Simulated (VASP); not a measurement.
A convergence study with VASP on MnS (rock salt, AFM-II order): one setting is varied, all else stays as given below, so the limit is that of these other settings.

```
CELL_PARAMETERS angstrom
      5.22000     2.61000     2.61000
      2.61000     5.22000     2.61000
      2.61000     2.61000     5.22000
ATOMIC_POSITIONS crystal
  Mn 0.00000 0.00000 0.00000
  Mn 0.50000 0.50000 0.50000
  S  0.25000 0.25000 0.25000
  S  0.75000 0.75000 0.75000
```
Starting moments (μB, in the order of the record's atoms Mn Mn S S): 5.0 -5.0 0.0 0.0.

These are PBE GGA, VASP's PBE PAW potentials (set 64) (plane waves; VASP 6.6.1) values and carry that method's errors. The tightest run used: 550 eV cut-off, 8×8×8 Monkhorst-Pack mesh, Gaussian smearing of 0.050 eV, potentials Mn_pv S.

Q: The settings run are 1×1×1 mesh; 2×2×2 mesh; 3×3×3 mesh; 4×4×4 mesh; 5×5×5 mesh; 6×6×6 mesh; 7×7×7 mesh; 8×8×8 mesh. From which on does the energy per atom stay within 0.01 eV/atom of the tightest run?

A: From 5×5×5 mesh on: it is off by 0.0033 there and by no more than 0.01 in any finer run, while 4×4×4 mesh is off by 0.0108.
```csv
setting,E (eV/atom),pressure (GPa),irreducible k-points,difference judged (eV/atom)
1×1×1 mesh,-5.2275,1.55,1,1.8723
2×2×2 mesh,-6.8966,-2.80,2,0.2032
3×3×3 mesh,-7.0685,-3.35,6,0.0313
4×4×4 mesh,-7.0890,-3.34,10,0.0108
5×5×5 mesh,-7.0965,-3.49,19,0.0033
6×6×6 mesh,-7.0987,-3.54,28,0.0011
7×7×7 mesh,-7.0995,-3.56,44,0.0003
8×8×8 mesh,-7.0998,-3.57,60,0.0000
```

The compound is MnS in the rock salt, AFM-II order structure. The cell was not relaxed at this level.
